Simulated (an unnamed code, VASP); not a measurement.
# AlP: VASP beside the unnamed code

Aim: how closely do two programs agree when they are given the same cell, functional and k mesh? The cell is generated by rule, not measured, and may not be a known phase. The structure shown is the end of the unnamed-code relaxation below.

Method: plane waves, with VASP 6.6.1 beside it; PBE, in the unnamed code.

The structure was built from a prototype and need not be the compound's stable phase.

### Step 1. Set-up

It takes space group F-43m (No. 216, cubic). Conventional cell: a = 5.508 Å, b = 5.508 Å, c = 5.508 Å, α = 90.00°, β = 90.00°, γ = 90.00°. Al has 4 P at 2.39 Å nearest. Nearest to P lie 4 Al at 2.39 Å. Farther neighbours are not listed. That group holds within 0.01 Å; judged at 0.001 Å it is I-4m2 (No. 119).

### Step 2. The unnamed code: relaxation, PBE

The unnamed code runs on its default PAW (the set named soft_2) files.

This run makes the geometry at which the two programs are then compared.

input.yaml

```yaml
crystal:
  lattice:
    - [3.8961583643, 0.0, 0.0]
    - [0.0, 3.8961583643, 0.0]
    - [0.0, 0.0, 5.51]
  atoms:
    - { symbol: Al, position: [0.0, 0.0, 0.0] }
    - { symbol: P, position: [0.5, 0.0, 0.25] }
    - { symbol: Al, position: [0.5, 0.5, 0.5] }
    - { symbol: P, position: [0.0, 0.5, 0.75] }
kpoints:
  mp_grid: { grid: [6, 6, 4] }
scf:
  occupations: { method: fixed }
  max_iter: 120
hamiltonian:
  xc: pbe
output: {}
relax:
  f_tol: 0.01
  max_steps: 40
  cell: { fix: [a, b, angles] }
```

Launch:

```
dft run input.yaml --threads 8 --pin off --max-ram 20480MiB --backend cpu --events-out ev --progress --plain --runs-dir out
```

Numbers of over 12 decimals in the logs are rounded to 6 here.

The program printed:

```text
Engine: dft, x86_64-unknown-linux-gnu
Pseudopotentials: kind: paw
Pseudopotential: Al, paw, valence charge 3, recommended cutoff 420 eV (normal), Al.paw
Pseudopotential: P, paw, valence charge 5, recommended cutoff 420 eV (normal), P.paw
Functional definition: PBE
  parameter kappa = 0.804
  parameter beta = 0.066725
  exchange = pbe_x(kappa = kappa, mu = beta*pi^2/3)
  correlation = pbe_c(beta = beta)
Crystal: 4 atoms, lattice volume = 83.642 Å³
Basis set: ecut = 420 eV, 1659 PW (Γ), exchange–correlation on 54×54×80 points (8 copies of the dense FFT grid, shifted against one another)
Bands: 12, of which v1, the nominal top of the filled ones, is band 8 counted from 1 (7 counted from 0)
Symmetry: 16 space group operations
Space group: F-43m (ITA 216), of the structure as read, at distance tolerance 4.4e-5 Å
k-points: 30 of 144 (time reversal used)
Non-local potential: Al, projectors of the file, l = 0: 2, l = 1: 2, l = 2: 1
Non-local potential: P, projectors of the file, l = 0: 2, l = 1: 2, l = 2: 2
PAW form: soft (Blöchl's): semilocal exchange-correlation on the pseudo side does not see the compensation charge
PAW one-centre angular grid: Al, 110 points (default); XC on 64 Gauss nodes
PAW one-centre angular grid: P, 110 points (default); XC on 64 Gauss nodes
Initial density: superposition of atomic densities (neutral atoms: chi_scale 0, normalization atom), corrected by the library's trained network
Initial wavefunctions: pseudopotential atomic-orbital guess
Functional: x = pbe(κ = 0.804, μ = 0.219515), c = pbe(β = 0.066725)
SCF iter   1: F=—  HF=-2588.883422 eV  |F-HF|=—  |Δ(HF+E_count)|=         —  Δρ=1.35e-3  dr2=2.67e-3  ethr=1.77e-3  ⟨swp⟩=5.5  Hψ=2245  notcnv=0  defer=54
preconditioner: auto → none  [insulator: Δε(μ)=1.617 eV  Ē_g=8.395 eV  n_scr=14 (ndim 8)  ℏωp=16.2 eV  f_vac=0.000  ε∞_Penn≈4.7]
SCF iter   2: F=—  HF=-2588.882645 eV  |F-HF|=—  |Δ(HF+E_count)|=   7.77e-4  Δρ=4.23e-4  dr2=1.15e-4  ethr=1.67e-5  ⟨swp⟩=3.1  Hψ=946  notcnv=0  defer=60
SCF iter   3: F=—  HF=-2588.882728 eV  |F-HF|=—  |Δ(HF+E_count)|=   8.29e-5  Δρ=1.89e-4  dr2=2.37e-5  ethr=7.21e-7  ⟨swp⟩=2.3  Hψ=585  notcnv=0  defer=60
SCF iter   4: F=—  HF=-2588.882769 eV  |F-HF|=—  |Δ(HF+E_count)|=   4.15e-5  Δρ=1.43e-5  dr2=1.01e-7  ethr=1.48e-7  ⟨swp⟩=2.8  Hψ=641  notcnv=0  defer=56
iter 5 did not close the SCF: its close was put off for the readings that it lacked (scf_convergence_deferred on its scf_iter line)
SCF iter   5: F=-2588.882769 eV  HF=-2588.882769 eV  |F-HF|=1.68e-9  |Δ(HF+E_count)|=   2.05e-7  Δρ=1.55e-6  dr2=1.63e-9  ethr=6.33e-10  ⟨swp⟩=2.1  Hψ=605  notcnv=0  defer=56
SCF iter   6: F=-2588.882769 eV  HF=-2588.882769 eV  |F-HF|=4.09e-12  |Δ(HF+E_count)|=   2.18e-9  Δρ=1.47e-7  dr2=1.90e-11  ethr=1.02e-11  ⟨swp⟩=1.9  Hψ=1229  notcnv=0
SCF 1 converged in 6 iterations: F = -2588.882769 eV  dr2 = 1.90e-11
  greatest PAW one-centre occupation: 0.780 electrons in one spin orbital (limit 2), on the P atom at site 3 (counted from 0), in its partial waves of l = 0
relax step   1: F+E_penalty+E_count = -2588.88276931 eV  Δ(F+E_penalty+E_count) = +0.000e0 eV  max|allowed force component| = 1.327e-16 eV/Å  Δτ_max = 0.0000 Å  P = -0.093 GPa  Ω = 83.642 Å³  fix = [a, b, alpha, beta, gamma]  reactions: a -0.063, b -0.063 GPa  (6 SCF iters, dr2 threshold 1.00e-7 eV, accepted)
[...]
relax step   2: F+E_penalty+E_count = -2588.88283398 eV  Δ(F+E_penalty+E_count) = -6.467e-5 eV  max|allowed force component| = 1.787e-16 eV/Å  Δτ_max = 0.0000 Å  P = -0.007 GPa  Ω = 83.554 Å³  energy of the carried Pulay correction = +1.621e-5 eV  fix = [a, b, alpha, beta, gamma]  reactions: a +0.001, b +0.001 GPa  (4 SCF iters, dr2 threshold 5.97e-8 eV, accepted)
[...]
relax step   3: F+E_penalty+E_count = -2588.88281995 eV  Δ(F+E_penalty+E_count) = +1.402e-5 eV  max|allowed force component| = 1.804e-16 eV/Å  Δτ_max = 0.0000 Å  P = -0.007 GPa  Ω = 83.554 Å³  fix = [a, b, alpha, beta, gamma]  reactions: a +0.001, b +0.001 GPa  stress off target by 2.34e-2 GPa on what of the cell is left free  SCF on the basis re-selected at this cell (its energy is not comparable with the rows above)  (4 SCF iters)
basis re-selected at this cell: Δ(F+E_penalty+E_count) = +1.402e-5 eV, ΔP = -0.000 GPa vs the last step (what re-selecting the basis moved, of the pressure what is left beyond the Pulay correction that the steps carried, after the strain that the cell walked since its last selection, with what the two solves' SCF thresholds leave and, on support functions, any second-order correction that the steps lacked; it is no m [...]
SCF converged after 4 iterations
Free energy (F): -2588.882820 eV
Harris-Foulkes:  -2588.882820 eV  (|F-HF|=7.28e-12)
Internal energy: -2588.882820 eV  (E = F + TS)
E sigma→0 (E₀):  -2588.882820 eV
Fermi energy:    4.798716 eV
--- Per-component energies (eV) ---
  E_band       = 6.685888
  E_kinetic    = 186.230689
  E_local      = -168.314970  (includes V_loc(G=0)·N_el)
  E_nonlocal   = 88.853987
  E_hartree    = 50.951933
  E_xc         = -202.510338
  E_vxc        = -179.384643  (∫ρ·V_xc dr)
  E_paw        = -2073.671910  (= ΣΔE_a)
  E_vpaw       = -22.603036  (= ΣTr[D̂ρ^β])
  E_aug_tail   = 0.000002  (compensation charges beyond the density's cutoff)
  E_ewald      = -470.422213
  E_smearing   = -0.000000  (= −TS)
  E_closure    = -0.000000  (closes the sum)
  Σ components = -2588.882820   (vs F -2588.882820, Δ=0.00e0)
--- Forces (eV/Å), atoms counted from 1 ---
  atom   1  Al    -0.00000000     0.00000000    -0.00000000
  atom   2  P      0.00000000    -0.00000000    -0.00000000
  atom   3  Al    -0.00000000     0.00000000    -0.00000000
  atom   4  P      0.00000000    -0.00000000    -0.00000000
  max |Σ_I F_I| component: 1.53e-16 eV/Å
--- Stress (GPa, compression-positive) ---
        0.001033       0.000000       0.000000
        0.000000       0.001033       0.000000
        0.000000       0.000000      -0.023422
  P = ⅓ Tr σ = -0.0071 GPa (-0.071 kbar)
--- Relaxed structure (2 steps of the walk, 2 accepted, 1 SCFs on fresh bases) ---
  F+E_penalty+E_count = -2588.88281995 eV   max|allowed force component| = 1.804e-16 eV/Å   (the final SCF, on the basis selected at the relaxed cell)
  cell:  # Å, volume = 83.5545 Å³
    - [3.8961583643, 0.0, 0]
    - [0.0, 3.8961583643, 0.0]
    - [0, 0.0, 5.504231]
  atoms:
    - { symbol: Al, position: [0, 0, 0] }
    - { symbol: P, position: [0.5, 0, 0.25] }
    - { symbol: Al, position: [0.5, 0.5, 0.5] }
    - { symbol: P, position: [0, 0.5, 0.75] }
```

Wall time 3.5 s (8 threads of Intel Xeon at 2.70GHz, shared host); peak memory 0.46 GiB.

Reading the cycles: dr2 is the Hartree energy of the density residual (eV), the measure of convergence; HF is the Harris–Foulkes estimate of the energy, which meets the free energy F at convergence.

### Step 3. VASP: single point, PBE

The same cell, functional and mesh now go to VASP, with its own data sets.

Lines of VASP's logs that name or quote its potential files are left out.

INCAR

```
SYSTEM = AlP
PREC = Accurate
ENCUT = 500
EDIFF = 1E-06
NELM = 120
ISMEAR = 0
SIGMA = 0.01
LREAL = .FALSE.
ALGO = Normal
GGA = PE
NBANDS = 14
LORBIT = 11
LWAVE = .FALSE.
LCHARG = .FALSE.
ISIF = 2
LASPH = .TRUE.
GGA_COMPAT = .FALSE.
EFERMI = MIDGAP
```

POSCAR

```
AlP
1.0
    3.8961583643      0.0000000000      0.0000000000
    0.0000000000      3.8961583643      0.0000000000
    0.0000000000      0.0000000000      5.5042306650
Al P
2 2
Direct
    0.0000000000      0.0000000000      0.0000000000
    0.5000000000      0.5000000000      0.5000000000
    0.5000000000      0.0000000000      0.2500000000
    0.0000000000      0.5000000000      0.7500000000
```

KPOINTS

```
Automatic mesh
0
Gamma
6 6 4
0 0 0
```

The projector-augmented-wave data sets are Al and P (PBE family, release 64).

Launch:

```
mpirun -np 1 vasp_std
```

The program printed:

```text
[banner, memory and clock lines left out]
running    1 mpi-ranks, on    1 nodes
 distrk:  each k-point on    1 cores,    1 groups
 distr:  one band on    1 cores,    1 groups

 POSCAR found type information on POSCAR AlP
 POSCAR found :  2 types and       4 ions
 LDA part: xc-table for (Slater+PW92), standard interpolation
 POSCAR, INCAR and KPOINTS ok, starting setup
 FFT: planning ... GRIDC
 FFT: planning ... GRID_SOFT
 FFT: planning ... GRID
 WAVECAR not read
 entering main loop
       N       E                     dE             d eps       ncg     rms          rms(c)
DAV:   1     0.362325902456E+02    0.36233E+02   -0.56782E+03   840   0.869E+02
DAV:   2    -0.182897137098E+02   -0.54522E+02   -0.49139E+02  1130   0.135E+02
DAV:   3    -0.213891222631E+02   -0.30994E+01   -0.30798E+01  1128   0.326E+01
DAV:   4    -0.214331237756E+02   -0.44002E-01   -0.43992E-01   972   0.486E+00
DAV:   5    -0.214341268870E+02   -0.10031E-02   -0.10031E-02  1130   0.729E-01    0.624E+00
DAV:   6    -0.208282030038E+02    0.60592E+00   -0.96095E-01   924   0.458E+00    0.398E+00
DAV:   7    -0.207488004050E+02    0.79403E-01   -0.37511E-01  1008   0.294E+00    0.183E+00
DAV:   8    -0.207496040340E+02   -0.80363E-03   -0.29336E-02   936   0.972E-01    0.306E-01
DAV:   9    -0.207493582327E+02    0.24580E-03   -0.13528E-03  1020   0.238E-01    0.113E-01
DAV:  10    -0.207497216208E+02   -0.36339E-03   -0.56806E-04   948   0.150E-01    0.240E-02
DAV:  11    -0.207497081027E+02    0.13518E-04   -0.64298E-05  1032   0.408E-02    0.201E-02
DAV:  12    -0.207497100271E+02   -0.19244E-05   -0.44818E-06  1038   0.137E-02    0.141E-02
DAV:  13    -0.207497108017E+02   -0.77459E-06   -0.30835E-06   954   0.896E-03
   1 F= -.20749711E+02 E0= -.20749711E+02  d E =0.000000E+00
```

Hardware: 1 MPI rank of Intel Xeon Platinum 8559C (Emerald Rapids), shared host.

Parts of OUTCAR (step 3):

```text
ion  position               nearest neighbor table
   1  0.000  0.000  0.000-   3 2.39   4 2.39   4 2.39   3 2.39
   2  0.500  0.500  0.500-   3 2.39   4 2.39   3 2.39   4 2.39
   3  0.500  0.000  0.250-   1 2.39   2 2.39   2 2.39   1 2.39
   4  0.000  0.500  0.750-   1 2.39   2 2.39   1 2.39   2 2.39

  LATTYP: Found a simple tetragonal cell.
 ALAT       =     3.8961583643
 C/A-ratio  =     1.4127327871

 Subroutine GETGRP returns: Found  8 space group operations
 (whereof  8 operations were pure point group operations)

The static configuration has the point symmetry D_2d.

 Found     30 irreducible k-points:

   k-points           NKPTS =     30   k-points in BZ     NKDIM =     30   number of bands    NBANDS=     14

   dimension x,y,z NGX =    28 NGY =   28 NGZ =   40
   dimension x,y,z NGXF=    56 NGYF=   56 NGZF=   80

   ENCUT  =  500.0 eV  36.75 Ry    6.06 a.u.   7.10  7.10 10.04*2*pi/ulx,y,z

   NELECT =      16.0000    total number of electrons

 k-points in reciprocal lattice and weights: Automatic mesh
   0.00000000  0.00000000  0.00000000       0.007
   0.16666667  0.00000000  0.00000000       0.028
   0.33333333  0.00000000  0.00000000       0.028
   0.50000000  0.00000000  0.00000000       0.014
   0.16666667  0.16666667  0.00000000       0.028
   0.33333333  0.16666667  0.00000000       0.056
   0.50000000  0.16666667  0.00000000       0.028
   0.33333333  0.33333333  0.00000000       0.028
   0.50000000  0.33333333  0.00000000       0.028
[...]
0.50000000  0.33333333  0.50000000       0.028
   0.50000000  0.50000000  0.50000000       0.007

 average (electrostatic) potential at core
       1 -75.3406       2 -75.3406       3 -82.8219       4 -82.8219

 E-fermi :   5.1582

 k-point     1 :       0.0000    0.0000    0.0000
  band No.  band energies     occupation
    ...
      4       2.2898      2.00000
      5       2.2898      2.00000
      6       4.3421      2.00000
      7       4.3421      2.00000
      8       4.3467      2.00000
      9       5.9697      0.00000
     10       6.8117      0.00000
     11       7.4252      0.00000
     12       8.8666      0.00000
     13       8.8677      0.00000
    ...

 k-point     2 :       0.1667    0.0000    0.0000
  band No.  band energies     occupation
    ...
      4       1.4606      2.00000
      5       2.4540      2.00000
      6       3.0883      2.00000
      7       3.8797      2.00000
      8       4.2884      2.00000
      9       6.4782      0.00000
     10       8.0796      0.00000
     11       8.1621      0.00000
     12       8.8737      0.00000
     13       9.0591      0.00000
    ...

 k-point     3 :       0.3333    0.0000    0.0000
  band No.  band energies     occupation
    ...
      4       0.9246      2.00000
      5       1.3307      2.00000
      6       2.7684      2.00000
      7       2.9080      2.00000
      8       4.0375      2.00000
      9       7.1768      0.00000
     10       8.5647      0.00000
     11       9.3319      0.00000
     12       9.6031      0.00000
     13      10.4237      0.00000
    ...

  Total       -0.0505552     -0.0505552     -0.0630754      0.0000000      0.0000000     -0.0000000
  in kB       -0.9694076     -0.9694076     -1.2094867      0.0000000      0.0000000     -0.0000000
  external PRESSURE =      -1.0494340 kB  Pullay stress =       0.0000000 kB

  energy-cutoff  :      500.00
  volume of cell :       83.55
      direct lattice vectors                 reciprocal lattice vectors
     3.896158364  0.000000000  0.000000000     0.256663078  0.000000000  0.000000000
     0.000000000  3.896158364  0.000000000     0.000000000  0.256663078  0.000000000
     0.000000000  0.000000000  5.504230665     0.000000000  0.000000000  0.181678433

 POSITION                                       TOTAL-FORCE (eV/Angst)
 -----------------------------------------------------------------------------------
      0.00000      0.00000      0.00000        -0.000000     -0.000000      0.000000
      1.94808      1.94808      2.75212         0.000000     -0.000000      0.000000
      1.94808      0.00000      1.37606        -0.000000      0.000000      0.000000
      0.00000      1.94808      4.12817        -0.000000      0.000000     -0.000000
 -----------------------------------------------------------------------------------
    total drift:                               -0.000000     -0.000000      0.000000

  FREE ENERGIE OF THE ION-ELECTRON SYSTEM (eV)
  ---------------------------------------------------
  free  energy   TOTEN  =       -20.7497108017 eV

  energy  without entropy=      -20.7497108017  energy(sigma->0) =      -20.74971080

 total charge
# of ion       s       p       d       tot
------------------------------------------
    1        0.394   0.374   0.000   0.768
    2        0.394   0.374   0.000   0.768
    3        1.010   1.580   0.000   2.590
    4        1.010   1.580   0.000   2.590
--------------------------------------------------
tot          2.807   3.909   0.000   6.716

[... 3 further parts left out ...]
```

The run ends at a pressure of -0.10 GPa.

### Step 4. Comparison

Known differences besides the potentials themselves: fixed occupations in the unnamed code, narrow Gaussian smearing in VASP; the cutoff is 420 eV in the unnamed code and 500 eV in VASP; the unnamed code's pressure holds a Pulay correction, VASP's none. Total energies have different zeros and are not compared.

The two programs side by side:

| quantity | unnamed code | VASP | difference |
| --- | --- | --- | --- |
| pressure (GPa) | -0.01 | -0.10 | +0.10 |
| gap on the k mesh (eV) | 1.625 | 1.623 | +0.002 |

A gap on the mesh is an upper bound, since the band edges may lie between its points.

### Step 5. What came out

- difference in gap on the k mesh (single point, PBE): 0.0022 eV

**Reading.** The difference in gap on the k mesh is 0.0022 eV (single point, PBE), within the 0.08 eV picked in this series as the mark of a large difference. How closely two codes agree says nothing of how well the functional describes the real material.

[Lines on the potential files, build, host, timing and source positions are cut from VASP's logs without a mark.]

[Logs are printed without paths, hosts, clocks, repeated set-up lines and the standing remarks that a program may print on its own settings, such as how far it seeks lower states.]

[Hosts, paths, dates, database ids (printed as entryN), source tags and the programs' standing remarks are cut or masked in the printed files.]

[VASP runs that did not converge can be left out without a line of their own.]
